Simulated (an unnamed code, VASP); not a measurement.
## TiPt (Pt-Ti stack, (111) layers): VASP beside the unnamed code

Wanted: the spread between two codes on one cell, functional and k mesh. The cell is taken from a series of runs on this material, whose earlier steps may have relaxed, scaled, displaced or heated it; both programs get it as it stands.

Calculated with the unnamed code; plane waves, with VASP 6.6.1 beside it; PBEsol.

**1. Starting point**

The cell holds 2 atoms: 1 Pt and 1 Ti. Its edges and angles: a = 2.747 Å, b = 2.747 Å, c = 28.573 Å, α = 90.0°, β = 90.0°, γ = 120.0°. It derives from TiPt. Vacuum lies along c.

**2. The unnamed code: zone-centre phonons, PBEsol**

The unnamed code runs on its PAW soft_1 files.

Second derivatives magnify differences that forces hide, and they need a tight electronic threshold.

input.yaml

```yaml
crystal:
  lattice:
    - [2.7466505332, 2.7129e-06, 0.0]
    - [-1.373327616, 2.3786677806, 0.0]
    - [0.0, 0.0, 28.5726751719]
  atoms:
    - { symbol: Pt, position: [0.0, 0.0, 0.1970016282] }
    - { symbol: Ti, position: [0.3333333333, 0.6666666667, 0.2714998306] }
  periodic: [true, true, false]
kpoints:
  mp_grid: { grid: [24, 24, 1] }
hamiltonian:
  xc: pbesol
  pseudopotentials: { kind: paw, paw: { folder: soft_1 }, xc_functional: pbe }
scf:
  occupations: { method: fermi_dirac, width: 0.1 }
output:
  eigenvalues: true
phonons:
  method: dfpt
  qpoints:
    - [0, 0, 0]
    - [0.041666667, 0.0, 0.0]
    - [0.125, 0.0, 0.0]
    - [0.208333333, 0.0, 0.0]
    - [0.291666667, 0.0, 0.0]
    - [0.375, 0.0, 0.0]
    - [0.458333333, 0.0, 0.0]
```

On the command line:

```
> dft run input.yaml --threads 4 --pin off --max-ram 12288MiB --backend cpu --events-out ev --progress --plain --runs-dir out
```

Numbers of over 12 decimals in the logs are rounded to 6 here.

The program printed:

```text
The run solves and reports these wavevectors of phonons.qpoints, in the list's order, at another value: [0.041666667, 0.0, 0.0] as [0.041667, 0.0, 0.0], [0.208333333, 0.0, 0.0] as [0.208333, 0.0, 0.0], [0.291666667, 0.0, 0.0] as [0.291667, 0.0, 0.0], [0.458333333, 0.0, 0.0] as [0.458333, 0.0, 0.0].
Engine: dft, aarch64-unknown-linux-gnu
Pseudopotentials: kind: paw
Pseudopotential: Pt, paw, valence charge 18, recommended cutoff 420 eV (normal), soft_1/Pt.paw
Pseudopotential: Ti, paw, valence charge 12, recommended cutoff 420 eV (normal), soft_1/Ti.paw
Functional definition: PBEsol
  exchange = pbesol_x
  correlation = pbesol_c
Crystal: 2 atoms, lattice volume = 186.676 Å³
Basis set: ecut = 420 eV, 3665 PW (Γ), exchange–correlation on 40×40×384 points (8 copies of the dense FFT grid, shifted against one another)
Bands: 19, of which v1, the nominal top of the filled ones, is band 15 counted from 1 (14 counted from 0)
Symmetry: 6 space group operations
k-points: 61 of 576 (time reversal used)
Non-local potential: Pt, projectors of the file, l = 0: 3, l = 1: 2, l = 2: 2, l = 3: 1
Non-local potential: Ti, projectors of the file, l = 0: 3, l = 1: 2, l = 2: 3, l = 3: 1
PAW form: soft (Blöchl's): semilocal exchange-correlation on the pseudo side does not see the compensation charge
PAW frozen core: Pt, regenerated for the run's functional, and the local potential with it (the file was generated under x = pbe(κ = 0.804, μ = 0.219515), c = pbe(β = 0.066725))
PAW frozen core: Ti, regenerated for the run's functional, and the local potential with it (the file was generated under x = pbe(κ = 0.804, μ = 0.219515), c = pbe(β = 0.066725))
PAW one-centre angular grid: Pt, 590 points (default); XC on 64 Gauss nodes
PAW one-centre angular grid: Ti, 590 points (default); XC on 64 Gauss nodes
Initial density: superposition of atomic densities (neutral atoms: chi_scale 0, normalization atom)
Initial wavefunctions: pseudopotential atomic-orbital guess
Functional: x = pbesol(κ = 0.804, μ = 0.123457), c = pbesol(β = 0.046)
SCF iter   1: F=—  HF=-14862.505154 eV  |F-HF|=—  |Δ(HF+E_count)|=         —  Δρ=9.03e-2  dr2=9.51e1  ethr=3.10e-3  ⟨swp⟩=13.8  Hψ=10160  notcnv=0
preconditioner: auto → LDOS  [metal: Δε(μ)=0.056 eV  Ē_g=4.402 eV  σ=0.100 eV  W_gap=0.14  n_scr=18 (ndim 8)  ℏωp=10.2 eV  f_vac=0.759  D(μ)=2.11/eV (n_scr^D=12)  β→1.0]
SCF iter   2: F=—  HF=-14863.990280 eV  |F-HF|=—  |Δ(HF+E_count)|=    1.49e0  Δρ=7.91e-2  dr2=4.39e1  ethr=3.10e-3  ⟨swp⟩=4.9  Hψ=4327  notcnv=0
SCF iter   3: F=—  HF=-14859.308254 eV  |F-HF|=—  |Δ(HF+E_count)|=    4.68e0  Δρ=3.52e-2  dr2=8.14e0  ethr=3.10e-3  ⟨swp⟩=4.1  Hψ=3916  notcnv=0
SCF iter   4: F=—  HF=-14858.683910 eV  |F-HF|=—  |Δ(HF+E_count)|=   6.24e-1  Δρ=5.27e-3  dr2=1.57e-1  ethr=3.10e-3  ⟨swp⟩=4.2  Hψ=3064  notcnv=0
SCF iter   5: F=—  HF=-14858.674959 eV  |F-HF|=—  |Δ(HF+E_count)|=   8.95e-3  Δρ=3.35e-3  dr2=3.27e-2  ethr=5.22e-4  ⟨swp⟩=3.6  Hψ=2803  notcnv=0
SCF iter   6: F=—  HF=-14858.675015 eV  |F-HF|=—  |Δ(HF+E_count)|=   5.57e-5  Δρ=1.65e-3  dr2=1.04e-2  ethr=1.09e-4  ⟨swp⟩=3.7  Hψ=2406  notcnv=0
SCF iter   7: F=—  HF=-14858.675796 eV  |F-HF|=—  |Δ(HF+E_count)|=   7.81e-4  Δρ=7.27e-4  dr2=2.64e-3  ethr=3.47e-5  ⟨swp⟩=2.5  Hψ=1902  notcnv=0
SCF iter   8: F=—  HF=-14858.675857 eV  |F-HF|=—  |Δ(HF+E_count)|=   6.09e-5  Δρ=2.22e-4  dr2=7.85e-5  ethr=8.81e-6  ⟨swp⟩=2.5  Hψ=1818  notcnv=0
SCF iter   9: F=—  HF=-14858.675942 eV  |F-HF|=—  |Δ(HF+E_count)|=   8.50e-5  Δρ=1.15e-4  dr2=5.49e-5  ethr=2.62e-7  ⟨swp⟩=4.0  Hψ=2926  notcnv=0
SCF iter  10: F=—  HF=-14858.675965 eV  |F-HF|=—  |Δ(HF+E_count)|=   2.34e-5  Δρ=3.76e-5  dr2=3.87e-6  ethr=1.83e-7  ⟨swp⟩=3.2  Hψ=2068  notcnv=0
SCF iter  11: F=—  HF=-14858.675961 eV  |F-HF|=—  |Δ(HF+E_count)|=   4.45e-6  Δρ=1.27e-5  dr2=4.99e-7  ethr=1.29e-8  ⟨swp⟩=3.9  Hψ=2513  notcnv=0
SCF iter  12: F=—  HF=-14858.676065 eV  |F-HF|=—  |Δ(HF+E_count)|=   1.05e-4  Δρ=6.32e-6  dr2=1.04e-7  ethr=1.66e-9  ⟨swp⟩=3.5  Hψ=2208  notcnv=0
SCF iter  13: F=—  HF=-14858.676066 eV  |F-HF|=—  |Δ(HF+E_count)|=   1.45e-7  Δρ=3.32e-6  dr2=2.28e-8  ethr=3.45e-10  ⟨swp⟩=3.9  Hψ=2426  notcnv=0
SCF iter  14: F=—  HF=-14858.676066 eV  |F-HF|=—  |Δ(HF+E_count)|=   1.05e-7  Δρ=1.23e-6  dr2=1.71e-9  ethr=7.61e-11  ⟨swp⟩=3.4  Hψ=2225  notcnv=0
SCF iter  15: F=—  HF=-14858.676066 eV  |F-HF|=—  |Δ(HF+E_count)|=   2.63e-8  Δρ=5.00e-7  dr2=4.23e-10  ethr=5.70e-12  ⟨swp⟩=4.1  Hψ=2886  notcnv=0
SCF iter  16: F=—  HF=-14858.676066 eV  |F-HF|=—  |Δ(HF+E_count)|=   5.46e-9  Δρ=1.90e-7  dr2=4.25e-11  ethr=1.41e-12  ⟨swp⟩=3.8  Hψ=2597  notcnv=0
SCF iter  17: F=-14858.676066 eV  HF=-14858.676066 eV  |F-HF|=9.93e-10  |Δ(HF+E_count)|=   1.80e-9  Δρ=6.71e-8  dr2=8.19e-12  ethr=1.00e-12  ⟨swp⟩=13.0  Hψ=9145  notcnv=0
SCF 1 converged in 17 iterations: F = -14858.676066 eV  dr2 = 8.19e-12
  greatest PAW one-centre occupation: 1.000 electrons in one spin orbital (limit 2), on the Pt atom at site 0 (counted from 0), in its partial waves of l = 0
NSCF: frozen V_eff on 61 k-points
WARN: eigensolver did not converge (k=10): 1 band(s) unlocked after 2 eigensolves, warm-restarted (20 sweeps on the last) at ethr=1.54e-12 eV (storage-precision floor; scheduled 1.00e-12 eV) (lowest unlocked band 18, counted from 0; max residual 4.37e-6 eV among the unlocked bands, 4.37e-6 eV over every band; other slots of this pass that fall short are told together in one closing line; warning suppressed until the next SCF loop or pass starts)
WARN: eigensolver did not converge in 6 slots of this pass, the one above among them; of largest residual over every band (k=12): 1 band(s) unlocked (lowest unlocked band 18, counted from 0; max residual 7.42e-5 eV among the unlocked bands, 7.42e-5 eV over every band); of lowest unlocked band (k=10): band 18
NSCF: frozen V_eff on 290 k-points
DFPT response loops at q = (0, 0, 0) (fractional): preconditioner auto → none (partly filled bands, converged f_vac=0.768); β = 0.50; Broyden in place of MSR1
NSCF: frozen V_eff on 1152 k-points
DFPT response loops at q = (0.041667, 0, 0) (fractional): mixed as the last ones told, above
NSCF: frozen V_eff on 1152 k-points
DFPT response loops at q = (0.125, 0, 0) (fractional): mixed as the last ones told, above
NSCF: frozen V_eff on 1152 k-points
DFPT response loops at q = (0.208333, 0, 0) (fractional): mixed as the last ones told, above
NSCF: frozen V_eff on 1152 k-points
DFPT response loops at q = (0.291667, 0, 0) (fractional): mixed as the last ones told, above
NSCF: frozen V_eff on 1152 k-points
DFPT response loops at q = (0.375, 0, 0) (fractional): mixed as the last ones told, above
NSCF: frozen V_eff on 1152 k-points
DFPT response loops at q = (0.458333, 0, 0) (fractional): mixed as the last ones told, above
SCF converged after 17 iterations
Free energy (F): -14858.676066 eV
Harris-Foulkes:  -14858.676066 eV  (|F-HF|=9.93e-10)
Internal energy: -14858.531611 eV  (E = F + TS)
E sigma→0 (E₀):  -14858.603838 eV
Entropy (-TS):   -0.144455 eV (-72.227 meV/atom)
Fermi energy:    -4.526905 eV
--- Per-component energies (eV) ---
  E_band       = -1006.059764
  E_kinetic    = 880.510797
  E_local      = -75285.453143  (includes V_loc(G=0)·N_el)
  E_nonlocal   = 270.140753
  E_hartree    = 37020.054815
  E_xc         = -345.816425
  E_vxc        = -415.249507  (∫ρ·V_xc dr)
  E_paw        = -10364.371149  (= ΣΔE_a)
  E_vpaw       = -496.119062  (= ΣTr[D̂ρ^β])
  E_aug_tail   = 0.001044  (compensation charges beyond the density's cutoff)
  E_ewald      = 32965.975283
  E_core_change = 0.426416  (= ΣΔE_core)
  E_smearing   = -0.144455  (= −TS)
  E_closure    = 0.000000  (closes the sum)
  Σ components = -14858.676066   (vs F -14858.676066, Δ=0.00e0)
--- Band table (eV; the first three rows and the last of 61) ---
  k-point 0: bands = [... 11 lower, -8.2046, -6.9751, -6.1971, -6.1971, -4.8270, -4.1710, -3.3818, -3.3818]
  k-point 1: bands = [... 11 lower, -8.1562, -6.9897, -6.2793, -6.2081, -4.7779, -4.1266, -3.4060, -3.3448]
  k-point 2: bands = [... 11 lower, -8.0126, -7.0861, -6.4072, -6.2406, -4.6750, -4.0337, -3.4530, -3.2340]
  k-point 60: bands = [... 11 lower, -8.2215, -8.0582, -4.4548, -4.4349, -3.7065, -3.4119, -2.1337, 0.8499]
--- Phonons (Γ-DFPT): 4 representative perturbations + reference (Σ response iterations 26) ---
  ASR residual: 1.136e-3 → 0.000e0 eV/Å²; symmetrization residual: 1.188e-4 eV/Å²
  ASR residual per site (eV/Å²): 7.96e-4 1.14e-3
  Γ frequencies (cm⁻¹): 0.00 0.00 0.00 90.86 90.86 232.86
  non-analytic LO–TO correction: not included (Born effective charges unavailable; polar crystals: no LO–TO splitting at Γ)
--- Phonons (arbitrary-q DFPT): 7 explicit q-points ---
  q = [0, 0, 0] (of the zone-centre solve; hermiticity 3.10e-5, symmetrization 1.89e-7): -0.00 -0.00 -0.00 90.86 90.86 232.86
  q = [0.041667, 0, 0] (4 solved perturbations in 1752 linear systems a pass and spin channel, the states on 576 of 576 k-point pairs; hermiticity 3.13e-7, symmetrization 7.73e-10): 2.81 12.99 24.65 90.67 95.20 232.74
  q = [0.125, 0, 0] (4 solved perturbations in 1752 linear systems a pass and spin channel, the states on 576 of 576 k-point pairs; hermiticity 4.11e-6, symmetrization 2.89e-9): 19.80 36.33 68.87 91.93 125.03 230.95
  q = [0.208333, 0, 0] (4 solved perturbations in 1752 linear systems a pass and spin channel, the states on 576 of 576 k-point pairs; hermiticity 2.02e-5, symmetrization 9.92e-10): 41.46 56.05 100.88 103.42 162.71 229.75
  q = [0.291667, 0, 0] (4 solved perturbations in 1752 linear systems a pass and spin channel, the states on 576 of 576 k-point pairs; hermiticity 2.22e-6, symmetrization 9.85e-10): 61.73 73.00 116.21 130.65 175.03 227.33
  q = [0.375, 0, 0] (4 solved perturbations in 1752 linear systems a pass and spin channel, the states on 576 of 576 k-point pairs; hermiticity 1.18e-6, symmetrization 7.40e-10): 76.90 85.92 133.83 134.20 163.34 207.53
  q = [0.458333, 0, 0] (4 solved perturbations in 1752 linear systems a pass and spin channel, the states on 576 of 576 k-point pairs; hermiticity 8.77e-7, symmetrization 1.30e-9): -39.28 92.93 99.19 151.71 160.30 191.68
  sum rule: each row above includes the acoustic sum rule's correction from the zone centre's row sums; it moved no ω² by more than (2.54 cm⁻¹)²
```

The job ended after 22 min (4 threads of Arm Neoverse V1, shared host; peak memory 3.9 GiB).

The column dr2 measures how far the density is from self-consistency, as an energy; F and HF (Harris–Foulkes) agree once it is small.

(Part 1 of 2 ends here.)

[Lines on the potential files, build, host, timing and source positions are cut from VASP's logs without a mark.]

[Logs are printed without paths, hosts, clocks, repeated set-up lines and the standing remarks that a program may print on its own settings, such as how far it seeks lower states.]

[Hosts, paths, dates, database ids (printed as entryN), source tags and the programs' standing remarks are cut or masked in the printed files.]

[VASP runs that did not converge can be left out without a line of their own.]
